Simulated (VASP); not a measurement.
Here is the system:

```xyz
5
Lattice="4.0672 0.0000 0.0000 0.0000 4.0672 0.0000 0.0000 0.0000 4.0672" Properties=species:S:1:pos:R:3 pbc="T T T"
Sr     2.0336     2.0336     2.0336
Sn     0.0000     0.0000     0.0000
O      2.0336     0.0000     0.0000
O      0.0000     2.0336     0.0000
O      0.0000     0.0000     2.0336
```

The numbers are results of r2SCAN meta-GGA, VASP's PBE PAW potentials (set 64) (plane waves; VASP), not measurements. Settings: 520 eV cut-off, 7×7×7 Γ-centred mesh, Gaussian smearing of 0.010 eV, potentials Sr_sv Sn_d O.

Question: Predict the energy per atom (σ→0).

Answer: 
* **energy per atom (σ→0)**: -14.009 eV/atom

Only differences to runs with the same potentials and settings are physical.

The structure comes from a computed database's SrSnO3 entry (Pm-3m); how it stands against other phases isn't given here. It was relaxed first.
